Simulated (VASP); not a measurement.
Level of theory: PBE GGA, VASP's PBE PAW potentials (set 64) (plane waves; VASP).

VASP ran on this input.

File POSCAR:
```
P
1
    1.6477450000    -5.4650400000     0.0000000000
    1.6477450000     5.4650400000     0.0000000000
    0.0000000000     0.0000000000     4.5436400000
P
4
Direct
  0.4063840000   0.5967860000   0.9086740000
  0.5940910000   0.4010560000   0.0824380000
  0.1020050000   0.9119670000   0.4142070000
  0.8975190000   0.0901910000   0.5946810000
```

INCAR:
```
SYSTEM = P
PREC = Accurate; ENCUT = 300; LREAL = .FALSE.
LASPH = .TRUE.
EDIFF = 1E-6; NELM = 100; ALGO = Normal
ISMEAR = -1; SIGMA = 0.1
GGA = PE
ISIF = 2
LWAVE = .FALSE.; LCHARG = .FALSE.
```

File KPOINTS:
```
K-points
0
G
7 7 5
0 0 0
```

POTCAR, in this order: P (PBE.64 set). Program: vasp_std.

Task: Estimate the energy per atom (σ→0), pressure, largest force.

Result: 
```yaml
energy per atom (σ→0): -5.360 eV/atom
pressure: 1.59 GPa
largest_force: 0.900 eV/Å
```

OSZICAR:
```
...
DAV:   7    -0.214409647946E+02    0.49772E-01   -0.13651E-01  4350   0.227E+00    0.307E-01
DAV:   8    -0.214409153018E+02    0.49493E-04   -0.10928E-02  4134   0.727E-01    0.167E-01
DAV:   9    -0.214410247382E+02   -0.10944E-03   -0.51940E-04  4812   0.162E-01    0.732E-02
DAV:  10    -0.214410546559E+02   -0.29918E-04   -0.85819E-05  4188   0.579E-02    0.247E-02
DAV:  11    -0.214410663383E+02   -0.11682E-04   -0.13454E-05  4530   0.297E-02    0.891E-03
DAV:  12    -0.214410676346E+02   -0.12963E-05   -0.18619E-06  3078   0.104E-02    0.172E-03
DAV:  13    -0.214410677571E+02   -0.12259E-06   -0.27821E-07  2376   0.458E-03
   1 F= -.21441068E+02 E0= -.21438752E+02  d E =-.463074E-02
```

The structure is layered black phosphorus, from a computed database's entry; how it stands against other phases isn't given here. The cell was not relaxed at this level, atoms are displaced from their ideal sites. The pressure is not corrected for Pulay stress, which at a cutoff of 300 eV can matter for a value this small.
